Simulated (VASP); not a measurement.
Here is the system:

```yaml
crystal:
  lattice:
    - [0.00000, 2.13930, 2.13930]
    - [2.13930, 0.00000, 2.13930]
    - [2.13930, 2.13930, 0.00000]
  atoms:
    - { symbol: Zn, position: [0.00000, 0.00000, 0.00000] }
    - { symbol: O, position: [0.50000, 0.50000, 0.50000] }
```

Calculation: r2SCAN meta-GGA, VASP's PBE PAW potentials (set 64) (plane waves; VASP). Settings: 520 eV cut-off, 12×12×12 Γ-centred mesh, tetrahedra with Blöchl corrections, potentials Zn O.

### Question
Give the energies of bands 2 to 10 at the high-symmetry points, in eV from the valence-band maximum.

### Answer

| band | Γ | X | U | L | W |
|---|---|---|---|---|---|
| 2 | -4.90 | -5.62 | -5.89 | -7.40 | -5.74 |
| 3 | -4.90 | -5.31 | -5.68 | -5.92 | -5.61 |
| 4 | -4.90 | -4.52 | -5.36 | -5.92 | -5.61 |
| 5 | -4.72 | -4.38 | -4.49 | -4.49 | -4.38 |
| 6 | -4.72 | -4.38 | -4.44 | -4.49 | -4.20 |
| 7 | -1.41 | -4.09 | -3.72 | -3.64 | -3.47 |
| 8 | -1.41 | -2.85 | -3.12 | 0.00 | -3.47 |
| 9 | -1.41 | -2.85 | -1.47 | 0.00 | -2.08 |
| 10 | 1.51 | 4.99 | 6.84 | 6.17 | 7.63 |

The gap is indirect, 1.51 eV, from the valence maximum at L to the conduction minimum at Γ.

The structure comes from a computed database's ZnO entry (Fm-3m); how it stands against other phases isn't given here. It was relaxed first.
